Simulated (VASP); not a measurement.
Level of theory: PBE GGA, VASP's PBE PAW potentials (set 64) (plane waves; VASP).

VASP input:

POSCAR:
```
Ni3Fe
1
    3.5144700452    -0.0000000000     0.0000000000
    0.0000000000     3.5144700452     0.0000000000
   -0.0000000000    -0.0000000000     3.5144700452
Fe Ni
1 3
Direct
  0.0000000000   0.0000000000   0.0000000000
  0.0000000000   0.5000000000   0.5000000000
  0.5000000000   0.0000000000   0.5000000000
  0.5000000000   0.5000000000   0.0000000000
```

**KPOINTS**
```
Automatic mesh
0
Gamma
8 8 8
0 0 0
```

INCAR:
```
ALGO  =  Normal
EDIFF  =  1E-7
EDIFFG  =  -0.01
ENCUT  =  480
GGA  =  PE
IBRION  =  2
ISIF  =  3
ISMEAR  =  1
ISPIN  =  2
LASPH  =  T
LCHARG  =  F
LMAXMIX  =  4
LORBIT  =  10
LREAL  =  F
LWAVE  =  F
MAGMOM  =  2.9 3*0.6
NELM  =  100
NSW  =  40
PREC  =  Accurate
PSTRESS  =  50
SIGMA  =  0.1
SYSTEM  =  Ni3Fe
```

POTCAR, in this order: Fe Ni (PBE.64 set). Program: vasp_std.

Predict the energy per atom (σ→0), cell moment, band gap (on the k-mesh).

```
Property                                                     Value
------------------------  ----------------------------------------
energy per atom (σ→0)                               -6.244 eV/atom
cell moment                                                4.74 μB
band gap (on the k-mesh)  none (metal, semimetal or under 0.01 eV)
```

### OSZICAR
```
...
DAV:  13    -0.249764176942E+02   -0.16785E-03   -0.23120E-03  4941   0.745E-01    0.806E-02
DAV:  14    -0.249764847913E+02   -0.67097E-04   -0.25397E-04  4291   0.174E-01    0.108E-01
DAV:  15    -0.249764704543E+02    0.14337E-04   -0.95475E-05  4201   0.277E-01    0.205E-02
DAV:  16    -0.249764712999E+02   -0.84559E-06   -0.15024E-05  4874   0.594E-02    0.268E-02
DAV:  17    -0.249764708659E+02    0.43399E-06   -0.32117E-06  4365   0.476E-02    0.651E-03
DAV:  18    -0.249764704798E+02    0.38604E-06   -0.11177E-06  4022   0.154E-02    0.212E-03
DAV:  19    -0.249764704377E+02    0.42154E-07   -0.11338E-07  2166   0.506E-03
   1 F= -.23621783E+02 E0= -.23621750E+02  d E =-.236218E+02  mag=     4.7352
```

The compound is Ni3Fe in the L1_2 structure. It was relaxed first under an external pressure of 5 GPa. With PSTRESS set, F and E0 in the last line of OSZICAR include the PV term (an enthalpy), while the energy per atom in the table leaves it out.
